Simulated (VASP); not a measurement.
Here is the system:

```
CELL_PARAMETERS angstrom
      0.00000     2.97802     2.93716
      2.96038     0.00000     2.93716
      2.96038     2.97802     0.00000
ATOMIC_POSITIONS crystal
  Cd 0.00000 0.00000 0.00000
  Se 0.23518 0.26482 0.26482
```

These are PBE GGA, VASP's PBE PAW potentials (set 64) (plane waves; VASP 6.6.1) values and carry that method's errors. Run with 400 eV cut-off, 7×7×7 Γ-centred mesh, Gaussian smearing of 0.050 eV, potentials Cd Se.

Give the stress tensor in GPa (positive for a compressed cell).

```
 8.62   0.00   0.00
 0.00   8.89  -2.88
 0.00  -2.88   8.99
```
The pressure is its mean diagonal, 8.83 GPa.

The compound is CdSe in the zinc blende structure, whereas wurtzite is the usual form. The cell was not relaxed at this level, atoms are displaced from their ideal sites.
